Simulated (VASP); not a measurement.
## VASP 6.6.1 run: SnPbO$_{3}$

INCAR

```
LWAVE = .FALSE.
LCHARG = .FALSE.
LREAL = .FALSE.
NSW = 0
NBANDS = 31
SIGMA = 0.02
IBRION = -1
ISMEAR = -1
ENCUT = 520
ISIF = 2
GGA = PS
EDIFF = 0.001
NELM = 120
PREC = Accurate
LASPH = .TRUE.
```

KPOINTS

```
KPOINTS created by Atomic Simulation Environment
0
Gamma
6 6 6
0 0 0
```

POSCAR

```
Pb Sn O
 1.0000000000000000
     4.0755601958999996    0.0000000000000000    0.0000000000000000
     0.0000000000000000    4.0755601958999996    0.0000000000000000
     0.0000000000000000    0.0000000000000000    3.9125377879999998
 Pb  Sn  O
   1   1   3
Cartesian
  0.0000000000000000  0.0000000000000000  0.0000000000000000
  2.0377800979499998  2.0377800979499998  1.9562688940000004
  2.0377800979499998  2.0377800979499998  0.0000000000000000
  2.0377800979499998  0.0000000000000000  1.9562688940000004
  0.0000000000000000  2.0377800979499998  1.9562688940000004
```

The recommended PBE PAW datasets give the neutral cell 46 valence electrons.

Command

```
mpirun -np 1 vasp_std
```

**Question.** Predict the outcome of this run.

**Answer.** It converged. Results: gap between bands v and c on the k mesh 1.85 eV; least direct gap on the k mesh 2.56 eV; pressure 8.4 GPa. Band v is the last that the valence electrons fill when counted band by band, and c is the next.

OSZICAR

```
N       E                     dE             d eps       ncg     rms          rms(c)
DAV:   1     0.558427425904E+03    0.55843E+03   -0.22654E+04  2667   0.216E+03
DAV:   2     0.460477876921E+02   -0.51238E+03   -0.48248E+03  2615   0.579E+02
DAV:   3    -0.319278384577E+02   -0.77976E+02   -0.75197E+02  2939   0.206E+02
DAV:   4    -0.357277213151E+02   -0.37999E+01   -0.37815E+01  2840   0.483E+01
DAV:   5    -0.358569767533E+02   -0.12926E+00   -0.12923E+00  3315   0.952E+00    0.138E+01
DAV:   6    -0.307989773978E+02    0.50580E+01   -0.16352E+01  3654   0.530E+01    0.530E+00
DAV:   7    -0.308573766035E+02   -0.58399E-01   -0.18937E+00  2803   0.808E+00    0.296E+00
DAV:   8    -0.308061781956E+02    0.51198E-01   -0.26820E-01  3309   0.450E+00    0.727E-01
DAV:   9    -0.307914980031E+02    0.14680E-01   -0.42909E-02  3924   0.257E+00    0.123E-01
DAV:  10    -0.307921785608E+02   -0.68056E-03   -0.74269E-03  2920   0.575E-01
   1 F= -.30792179E+02 E0= -.30792179E+02  d E =-.127857E-12
```

Standard output (part)

```
POSCAR found type information on POSCAR PbSnO
 POSCAR found :  3 types and       5 ions
 LDA part: xc-table for (Slater+PW92), standard interpolation
 POSCAR, INCAR and KPOINTS ok, starting setup
 WAVECAR not read
 entering main loop
```

On sound settings PBE gives a gap of 1.95 eV on its mesh and a pressure of 14.1 GPa for the intended cell.

Timing: the VASP run behind this (5 atoms in its input) needed 46 s (wall time) on one MPI rank of Intel Xeon Platinum 8488C. The host was shared with other jobs, which can slow a run.
